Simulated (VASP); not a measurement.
The cell holds one Ca (fcc) (111) slab, with vacuum along c, ions free to move until forces fall under 0.03 eV/Å, no reconstruction beyond this cell, dipole correction on.

Data:

```xyz
3
Lattice="3.8582 0.0000 0.0000 -1.9291 3.3413 0.0000 0.0000 0.0000 24.1181" Properties=species:S:1:pos:R:3 pbc="T T T"
Ca     0.0000     2.2275     9.0117
Ca     0.0000     0.0000    12.0591
Ca     1.9291     1.1138    15.1064
```

Method: PBEsol GGA, VASP's PBE PAW potentials (set 64) (plane waves; VASP 6.6.1). Run with 400 eV cut-off, 8×8×1 Γ-centred mesh, first-order Methfessel-Paxton smearing of 0.10 eV, potentials Ca_sv.

```yaml
surface_energy: 0.50 J/m²
work_function: 2.96 eV
band gap (on the k-mesh): none (metal, semimetal or under 0.01 eV)
```

The cell is a thin slab with vacuum, built from Ca (fcc): (111) face.
